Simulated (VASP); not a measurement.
# Li2BrF (P4/mmm) in VASP: G0W0 quasiparticle levels with PBE

Aim: the G0W0 quasiparticle levels of Li2BrF with PBE.

All numbers are computed with VASP 6.6.1; they aren't measurements. Logs are shortened: lines on timing, memory, paths and dates and some standing lists are left out, and cuts for length are marked.

**1. The cell of the first run**

It takes space group P4/mmm (No. 123, tetragonal). The conventional cell has a = 3.552 Å, b = 3.552 Å, c = 4.823 Å, α = 90.00°, β = 90.00°, γ = 90.00°. F (site symmetry 4/mmm) has 6 Li at 2.41 to 2.51 Å within 3.2 Å. Li (site symmetry 4/mmm) has 2 F at 2.41 Å and 4 Br at 2.51 Å within 3.2 Å. Within 3.2 Å of Li (site symmetry 4/mmm) lie 2 Br at 2.41 Å and 4 F at 2.51 Å. Within 3.2 Å of Br (site symmetry 4/mmm) lie 6 Li at 2.41 to 2.51 Å.

**2. G0W0 quasiparticle levels, PBE**

POSCAR

```
Li2BrF
1.0
    3.5524599007      0.0000000000      0.0000000000
    0.0000000000      3.5524599007      0.0000000000
    0.0000000000      0.0000000000      4.8232898800
F Li Br
1 2 1
Direct
    0.0000000000      0.0000000000      0.0000000000
    0.0000000000      0.0000000000      0.5000000000
    0.5000000000      0.5000000000      0.0000000000
    0.5000000000      0.5000000000      0.5000000000
```

INCAR.step1

```
PREC     = Accurate       # precision mode
ENCUT    = 500            # plane-wave cutoff, eV
EDIFF    = 1E-8           # SCF threshold, eV
ISMEAR   = 0              # smearing method
SIGMA    = 0.01           # smearing width, eV
LREAL    = False          # projectors in reciprocal space
LASPH    = True           # aspherical terms in the spheres
NELM     = 60             # most SCF steps
ALGO     = Normal         # electronic algorithm
LWAVE    = True           # write WAVECAR
LCHARG   = False          # write CHGCAR
GGA      = PE             # functional
```

INCAR.step2

```
PREC     = Accurate       # precision mode
ENCUT    = 500            # plane-wave cutoff, eV
EDIFF    = 1E-8           # SCF threshold, eV
ISMEAR   = 0              # smearing method
SIGMA    = 0.01           # smearing width, eV
LREAL    = False          # projectors in reciprocal space
LASPH    = True           # aspherical terms in the spheres
NELM     = 1              # most SCF steps
ALGO     = Exact          # electronic algorithm
LWAVE    = True           # write WAVECAR
LCHARG   = False          # write CHGCAR
GGA      = PE             # functional
NBANDS   = 236            # bands
LOPTICS  = True           # frequency-dependent dielectric function
ISTART   = 1
```

INCAR.step3

```
PREC     = Accurate       # precision mode
ENCUT    = 500            # plane-wave cutoff, eV
EDIFF    = 1E-8           # SCF threshold, eV
ISMEAR   = 0              # smearing method
SIGMA    = 0.01           # smearing width, eV
LREAL    = False          # projectors in reciprocal space
LASPH    = True           # aspherical terms in the spheres
ALGO     = EVGW0          # electronic algorithm
LWAVE    = False          # write WAVECAR
LCHARG   = False          # write CHGCAR
GGA      = PE             # functional
NELMGW   = 1            
NBANDS   = 236            # bands
ENCUTGW  = 140.0          # cutoff of the response function
NOMEGA   = 96             # frequency points
PRECFOCK = Fast         
ISTART   = 1            
NBANDSGW = 16           
OMEGAMAX = 20
```

KPOINTS

```
Automatic mesh
0
Gamma
  4 4 4
```

Potentials or basis: VASP PAW PBE potentials, release 64 (F_GW, Li_GW, Br_GW).

Started as:

```
$ cat potpaw_PBE.64/F_GW/POTCAR potpaw_PBE.64/Li_GW/POTCAR potpaw_PBE.64/Br_GW/POTCAR > POTCAR
$ cp INCAR.step1 INCAR
$ mpirun -np 1 vasp_std > vasp.out
$ cp INCAR.step2 INCAR
$ mpirun -np 1 vasp_std > vasp.out
$ cp INCAR.step3 INCAR
$ mpirun -np 1 vasp_std > vasp.out
```

OUTCAR:

```text
PREC = Accurate
   ENCUT = 500
   EDIFF = 1E-8
   ISMEAR = 0
   LREAL = False
   LASPH = True
   GGA = PE
   NELMGW = 1
   ENCUTGW = 140.0
   PRECFOCK = Fast
   ISTART = 1

 ion  position               nearest neighbor table
   1  0.000  0.000  0.000-   2 2.41   2 2.41   3 2.51   3 2.51   3 2.51   3 2.51
   2  0.000  0.000  0.500-   1 2.41   1 2.41   4 2.51   4 2.51   4 2.51   4 2.51
   3  0.500  0.500  0.000-   4 2.41   4 2.41   1 2.51   1 2.51   1 2.51   1 2.51
   4  0.500  0.500  0.500-   3 2.41   3 2.41   2 2.51   2 2.51   2 2.51   2 2.51

  LATTYP: Found a simple tetragonal cell.
 ALAT       =     3.5524599007
 C/A-ratio  =     1.3577323924

  Lattice vectors:

 A1 = (   3.5524599007,   0.0000000000,   0.0000000000)
 A2 = (   0.0000000000,   3.5524599007,   0.0000000000)
 A3 = (   0.0000000000,   0.0000000000,   4.8232898800)

Analysis of symmetry for initial positions (statically):
=====================================================================
 Subroutine PRICEL returns:
 Original cell was already a primitive cell.

 Routine SETGRP: Setting up the symmetry group for a
 simple tetragonal supercell.

 Subroutine GETGRP returns: Found 16 space group operations
 (whereof 16 operations were pure point group operations)
 out of a pool of 16 trial point group operations.

The static configuration has the point symmetry D_4h.

Analysis of symmetry for dynamics (positions and initial velocities):
=====================================================================
 Subroutine PRICEL returns:
 Original cell was already a primitive cell.

 Routine SETGRP: Setting up the symmetry group for a
 simple tetragonal supercell.

 Subroutine GETGRP returns: Found 16 space group operations
 (whereof 16 operations were pure point group operations)
 out of a pool of 16 trial point group operations.

The dynamic configuration has the point symmetry D_4h.

 Subroutine INISYM returns: Found 16 space group operations
 (whereof 16 operations are pure point group operations),
 and found     1 'primitive' translations

----------------------------------------------------------------------------------------

                                     Primitive cell

  volume of cell :      60.8698

  direct lattice vectors                    reciprocal lattice vectors
     3.552459901  0.000000000  0.000000000     0.281495085  0.000000000  0.000000000
     0.000000000  3.552459901  0.000000000     0.000000000  0.281495085  0.000000000
     0.000000000  0.000000000  4.823289880     0.000000000  0.000000000  0.207327369

  length of vectors
     3.552459901  3.552459901  4.823289880     0.281495085  0.281495085  0.207327369

  position of ions in fractional coordinates (direct lattice)
     0.000000000  0.000000000  0.000000000
     0.000000000  0.000000000  0.500000000
     0.500000000  0.500000000  0.000000000
     0.500000000  0.500000000  0.500000000

  ion indices of the primitive-cell ions
   primitive index   ion index
                 1           1
                 2           2
                 3           3
                 4           4

----------------------------------------------------------------------------------------

 KPOINTS: Automatic mesh

Automatic generation of k-mesh.
 Grid dimensions read from file:
 generate k-points for:    4    4    4

 Generating k-lattice:

  Cartesian coordinates                     Fractional coordinates (reciprocal lattice)
     0.070373771  0.000000000  0.000000000     0.250000000  0.000000000  0.000000000
     0.000000000  0.070373771  0.000000000     0.000000000  0.250000000  0.000000000
     0.000000000  0.000000000  0.051831842     0.000000000  0.000000000  0.250000000

  Length of vectors
     0.070373771  0.070373771  0.051831842

  Shift w.r.t. Gamma in fractional coordinates (k-lattice)
     0.000000000  0.000000000  0.000000000

 Subroutine IBZKPT returns following result:
 ===========================================

 Found     18 irreducible k-points:

 Following reciprocal coordinates:
            Coordinates               Weight
  0.000000  0.000000  0.000000      1.000000
  0.250000  0.000000  0.000000      4.000000
  0.500000  0.000000  0.000000      2.000000
  0.250000  0.250000  0.000000      4.000000
  0.500000  0.250000  0.000000      4.000000
  0.500000  0.500000  0.000000      1.000000
[... 10 lines left out ...]
  0.500000  0.250000  0.500000      4.000000
  0.500000  0.500000  0.500000      1.000000
   k-points           NKPTS =     18   k-points in BZ     NKDIM =     64   number of bands    NBANDS=    236
   number of dos      NEDOS =    301   number of ions     NIONS =      4
   total plane-waves  NPLWV =  28224
   dimension x,y,z NGX =    28 NGY =   28 NGZ =   36
   dimension x,y,z NGXF=    56 NGYF=   56 NGZF=   72
   ions per type =               1   2   1
   NGX,Y,Z   is equivalent  to a cutoff of  13.10, 13.10, 12.41 a.u.
   NGXF,Y,Z  is equivalent  to a cutoff of  26.21, 26.21, 24.82 a.u.
 SYSTEM =  unknown system
   PREC   = accura    normal or accurate (medium, high low for compatibility)
   ISTART =      1    job   : 0-new  1-cont  2-samecut
   ICHARG =      0    charge: 1-file 2-atom 10-const
   ISPIN  =      1    spin polarized calculation?
   LNONCOLLINEAR =      F non collinear calculations
   LSORBIT =      F    spin-orbit coupling
   LASPH  =      T    aspherical Exc in radial PAW
   ENCUT  =  500.0 eV  36.75 Ry    6.06 a.u.   6.48  6.48  8.79*2*pi/ulx,y,z
   NELM   =     60;   NELMIN=  2; NELMDL=  0     # of ELM steps
   EDIFF  = 0.1E-07   stopping-criterion for ELM
   LREAL  =      F    real-space projection
   EDIFFG = 0.1E-06   stopping-criterion for IOM
   NSW    =      0    number of steps for IOM
   IBRION =     -1    ionic relax: 0-MD 1-quasi-New 2-CG
   NFREE  =      0    steps in history (QN), initial steepest desc. (CG)
   ISIF   =      0    stress and relaxation
   ISYM   =      3    0-nonsym 1-usesym 2-fastsym
   POTIM  = 0.5000    time-step for ionic-motion
   TEBEG  =    0.0;   TEEND  =   0.0 temperature during run
   PSTRESS=    0.0 pullay stress
   NELECT =      16.0000    total number of electrons
   NUPDOWN=      -1.0000    fix difference up-down
   EMIN   =  10.00;   EMAX   =-10.00  energy-range for DOS
   EFERMI =   0.00;   METHOD = LEGACY
   ISMEAR =     0;   SIGMA  =   0.01  broadening in eV -4-tet -1-fermi 0-gaus
   EFERMI_NEDOS =   21; number of points for ismear=-14 and -15
   IALGO  =     38    algorithm
   IMIX   =      4    mixing-type and parameters
     AMIX     =   0.40;   BMIX     =  1.00
     AMIX_MAG =   1.60;   BMIX_MAG =  1.00
  volume/ion in A,a.u.               =      15.22       102.69
  Fermi-wavevector in a.u.,A,eV,Ry     =   1.048691  1.981739 14.963048  1.099753
  Thomas-Fermi vector in A             =   2.183623
   LORBIT       =      0    0 simple, 1 ext, 2 COOP (PROOUT), +10 PAW based schemes
   GGA     = PE    functional components
   LHFCALC =     T    Hartree Fock is set to
   PRECFOCK=fast      Normal, Fast or Accurate (Low or Medium for compatibility)
   ENCUT4O =  -1.0   cutoff for four orbital integrals eV
   NKREDX  =     1    reduce k-point grid by
   NKREDY  =     1    reduce k-point grid by
   NKREDZ  =     1    reduce k-point grid by
   AEXX    =    1.0000 exact exchange contribution
   HFSCREEN=    0.0000 screening length (either q_TF or 0.3 A-1)
   HFSCREENC=   0.0000 screening length for correlation (either q_TF or 0.3 A-1)
   ENCUTFOCK=  -1.0 apply spherical cutoff to Coloumb kernel
   IVDW    =     0    specifies the selected vdW correction
   LEPSILON=     F    determine dielectric tensor
   LRPA    =     F    only Hartree local field effects (RPA)
   LRPAFORCE           =     F    calculate RPA forces
   ENCUTGW             = 140.0    cutoff for response function in eV
   ENCUTGWSOFT         = 112.0    soft cutoff for Coulomb kernel in GW response function in eV
   ENCUTLF             =  -1.0    cutoff for local field effects
   NELMGW              =     1    number of iterations in solving QP/BSE equation
   NELMHF              =     1    number of iterations in the inner HF iteration
   NKREDLFX            =     1    NKREDLFY  =   1   NKREDLFZ  =   1
 non-spin polarized calculation
 Gauss-broadening in eV      SIGMA  =   0.01
  energy-cutoff  :      500.00
  volume of cell :       60.87
 maximum number of plane-waves:      1582
 NGX is ok and might be reduce to    28
  NGX = 14; NGY = 14; NGZ = 20
   NGX = 13   NGY = 13   NGZ = 17
 maximum number of plane-waves:       242
 NGX is ok and might be reduce to    14

 QP shifts <psi_nk| G(iteration)W_0 |psi_nk>: iteration 1
 for sc-GW calculations column KS-energies equals QP-energies in previous step
 and V_xc(KS)=  KS-energies - (<T + V_ion + V_H > + <T+V_H+V_ion>^1  + <V_x>^1)

 k-point   1 :       0.0000    0.0000    0.0000
  band No.  KS-energies  QP-energies   sigma(KS)   V_xc(KS)     V^pw_x(r,r')   Z            occupation Imag(sigma)

      1     -20.9472     -24.1509     -27.7086     -22.8903     -36.8710       0.6649       2.0000       0.6721
      2     -15.0507     -16.5317     -15.7932     -13.9377     -22.3665       0.7982       2.0000       1.5903
      3      -4.3611      -6.5280     -16.1356     -13.3435     -19.0318       0.7761       2.0000       0.0497
      4      -2.6921      -4.6691     -20.6188     -18.0210     -24.6628       0.7610       2.0000       0.0467
      5      -2.6921      -4.6691     -20.6188     -18.0210     -24.6628       0.7610       2.0000       0.0467
      6      -1.9345      -3.7776     -21.7317     -19.3304     -25.7431       0.7675       2.0000       0.0396
[... 8 lines left out ...]
     15      12.3352      13.7108      -6.9467      -8.6717      -2.9779       0.7975       0.0000      -0.1048
     16      12.3352      13.7108      -6.9467      -8.6717      -2.9779       0.7975       0.0000      -0.1048

 k-point   2 :       0.2500    0.0000    0.0000
  band No.  KS-energies  QP-energies   sigma(KS)   V_xc(KS)     V^pw_x(r,r')   Z            occupation Imag(sigma)

      1     -20.9298     -24.1510     -27.7533     -22.9356     -36.9164       0.6686       2.0000       0.6703
      2     -14.9167     -16.2568     -15.7921     -13.9993     -22.3654       0.7475       2.0000       1.4935
      3      -3.9795      -6.1071     -16.3652     -13.6330     -19.1813       0.7787       2.0000       0.0443
      4      -3.4402      -5.5097     -15.5465     -12.9389     -17.7681       0.7936       2.0000       0.0313
      5      -2.5481      -4.4911     -21.9825     -19.4081     -26.5334       0.7547       2.0000       0.0500
      6      -2.4982      -4.4387     -22.0354     -19.4611     -26.5497       0.7538       2.0000       0.0494
[... 8 lines left out ...]
     15      12.0997      13.4114      -5.7718      -7.3835      -1.9256       0.8138       0.0000      -0.0904
     16      12.3684      13.4537      -7.8043      -9.1395      -3.7951       0.8128       0.0000      -0.0893
[... 288 lines left out ...]
      5      -3.0414      -5.0510     -14.6636     -12.1764     -16.2995       0.8080       2.0000       0.0212
      6      -2.6795      -4.6438     -22.9168     -20.2829     -27.9676       0.7458       2.0000       0.0569
[... 8 lines left out ...]
     15      11.7128      12.8574      -6.9432      -8.3626      -3.0441       0.8064       0.0000      -0.0903
     16      12.3676      13.5315      -8.5054      -9.9861      -4.2070       0.7860       0.0000      -0.1089

 k-point  18 :       0.5000    0.5000    0.5000
  band No.  KS-energies  QP-energies   sigma(KS)   V_xc(KS)     V^pw_x(r,r')   Z            occupation Imag(sigma)

      1     -20.8753     -24.1187     -27.8778     -23.0585     -37.0352       0.6730       2.0000       0.6535
      2     -14.4118     -15.5044     -15.9671     -14.3440     -22.4796       0.6732       2.0000       1.2364
      3      -4.2016      -6.3281     -14.2715     -11.6059     -16.1925       0.7977       2.0000       0.0326
      4      -4.2016      -6.3281     -14.2715     -11.6059     -16.1925       0.7977       2.0000       0.0326
      5      -3.0254      -5.0493     -22.0556     -19.3402     -27.0086       0.7453       2.0000       0.0607
      6      -3.0254      -5.0493     -22.0556     -19.3402     -27.0086       0.7453       2.0000       0.0607
[... 8 lines left out ...]
     15      12.5143      13.5934      -7.9053      -9.2672      -3.5900       0.7924       0.0000      -0.1058
     16      12.5143      13.5934      -7.9053      -9.2672      -3.5900       0.7924       0.0000      -0.1058
```

Wall time 7.5 min (1 thread of Intel Xeon 6975P-C (Granite Rapids), shared host); peak memory 1.2 GiB.

What came out:

```yaml
Quasiparticle_gap: 8.26 eV
Least_direct_quasiparticle_gap: 8.26 eV
Band_gap_of_the_starting_levels_on_the_mesh: 5.52 eV
Least_direct_gap_of_the_starting_levels_on_the_mesh: 5.52 eV
```

Caveat: the k points lie up to 0.44 Å⁻¹ apart; bands, screening cutoff and mesh are small and nothing is extrapolated, so the quasiparticle values aren't converged.
